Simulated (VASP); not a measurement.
Energy against volume of VN (rock salt). These are optB86b-vdW, VASP's PBE PAW potentials (set 64) (plane waves; VASP) values and carry that method's errors. Numerical set-up: 520 eV cut-off, 15×15×15 Γ-centred mesh, first-order Methfessel-Paxton smearing of 0.10 eV, potentials V_sv N.

| V (Å³/atom) | E (eV/atom) |
|---|---|
| 8.098 | -7.61479 |
| 8.357 | -7.64188 |
| 8.615 | -7.65025 |
| 8.874 | -7.64266 |

**Question.** Fit these four points and predict the energy of the run at 9.132 Å³/atom.

**Answer.** A cubic in V^(−2/3), the third-order Birch-Murnaghan form, passes through the four points with V0 = 8.62 Å³/atom and B0 = 329 GPa, and gives -7.6214 eV/atom there. The run gave -7.6215 eV/atom, -0.0 meV/atom from the fit; all five points give B0 = 329 GPa.

The compound is VN in the rock salt structure, which distorts at low temperature. It was relaxed first. The run is not spin-polarised, so no magnetic state was tried.
